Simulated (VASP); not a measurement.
Input:

```
CELL_PARAMETERS angstrom
      0.00000     3.14836     3.14836
      3.16418     0.00000     3.14836
      3.16418     3.14836     0.00000
ATOMIC_POSITIONS crystal
  Mg 0.25000 0.25000 0.25000
  Mg 0.75000 0.75000 0.75000
  Si 0.00000 0.00000 0.00000
```

Method: r2SCAN meta-GGA, VASP's PBE PAW potentials (set 64) (plane waves; VASP). Numerical set-up: 480 eV cut-off, 6×6×6 Γ-centred mesh, Gaussian smearing of 0.050 eV, potentials Mg Si.

Task: Predict the energy per atom (σ→0).

Result: 
```json
{
  "energy per atom (σ→0)": "-5.889 eV/atom"
}
```

Total energies compare only between runs with the same potentials, cut-off and functional.

The compound is Mg2Si in the antifluorite structure. This cell was strained or had an atom moved on purpose.
